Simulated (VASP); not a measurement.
Input:

```
TiS2
1.0
    1.74125    -2.96238     0.00000
    1.74125     2.96238     0.00000
    0.00000     0.00000     5.56207
Ti S
1 2
Cartesian
  0.00000   0.00000   0.00000
  1.74125   0.98746   1.39052
  1.76621  -0.98746   4.17156
```

The numbers are results of PBE GGA, VASP's PBE PAW potentials (set 64) (plane waves; VASP), not measurements. Run with 400 eV cut-off, 9×9×5 Γ-centred mesh, first-order Methfessel-Paxton smearing of 0.10 eV, potentials Ti_sv S.

Problem. Give the stress tensor in GPa (positive for a compressed cell).

Solution. 
```
-2.03   0.15   0.60
 0.15   0.07  -0.37
 0.60  -0.37   2.70
```
The pressure is its mean diagonal, 0.25 GPa.

The compound is TiS2 in the 1T layered structure. The cell was not relaxed at this level, atoms are displaced from their ideal sites.
